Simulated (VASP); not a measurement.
The input files of a VASP run:

INCAR:
```
SYSTEM = Mg2Sn
PREC = Accurate
ENCUT = 400
EDIFF = 1E-6
NELM = 100
ALGO = Normal
LREAL = .FALSE.
LASPH = .TRUE.
ISMEAR = 1
SIGMA = 0.2
GGA = PE
LMAXMIX = 4
LWAVE = .FALSE.
LCHARG = .FALSE.
ISIF = 2
```

### KPOINTS
```
Automatic mesh
0
Gamma
5 5 5
0 0 0
```

**POSCAR**
```
Mg2Sn
1
    0.0000000000     3.3800000000     3.3800000000
    3.3800000000     0.0000000000     3.3800000000
    3.3800000000     3.3800000000     0.0000000000
Mg Sn
2 1
Direct
  0.2500000000   0.2500000000   0.2500000000
  0.7500000000   0.7500000000   0.7500000000
  0.0000000000   0.0000000000   0.0000000000
```

POTCAR, in this order: Mg Sn_d (PBE.64 set). Program: vasp_std.

One choice in this input is risky. Which, and does it do harm here?

The risk: Methfessel-Paxton smearing was used on a material with a gap. Here it does no harm: the run (PBE GGA, plane waves, VASP's PBE PAW potentials (set 64)) converges to the same energy and pressure as with the safe setting.
**OSZICAR**
```
       N       E                     dE             d eps       ncg     rms          rms(c)
DAV:   1     0.895672095262E+02    0.89567E+02   -0.72699E+03   260   0.124E+03
DAV:   2    -0.294415583483E+00   -0.89862E+02   -0.88238E+02   265   0.311E+02
DAV:   3    -0.748643089813E+01   -0.71920E+01   -0.70481E+01   325   0.851E+01
DAV:   4    -0.766043933755E+01   -0.17401E+00   -0.17397E+00   316   0.146E+01
DAV:   5    -0.766716851466E+01   -0.67292E-02   -0.67289E-02   372   0.251E+00    0.329E+00
DAV:   6    -0.741917115164E+01    0.24800E+00   -0.27890E-01   305   0.237E+00    0.185E+00
DAV:   7    -0.735579338149E+01    0.63378E-01   -0.22224E-01   315   0.320E+00    0.495E-01
DAV:   8    -0.735740126547E+01   -0.16079E-02   -0.17293E-02   320   0.178E+00    0.170E-01
DAV:   9    -0.735766730786E+01   -0.26604E-03   -0.21052E-03   320   0.560E-01    0.472E-02
DAV:  10    -0.735763394053E+01    0.33367E-04   -0.19019E-04   308   0.902E-02    0.174E-02
DAV:  11    -0.735765055384E+01   -0.16613E-04   -0.68219E-05   283   0.764E-02    0.114E-02
DAV:  12    -0.735765130660E+01   -0.75276E-06   -0.34761E-06   333   0.177E-02
   1 F= -.73576513E+01 E0= -.73580315E+01  d E =0.114046E-02
```

The compound is Mg2Sn in the antifluorite structure. The cell was not relaxed at this level.
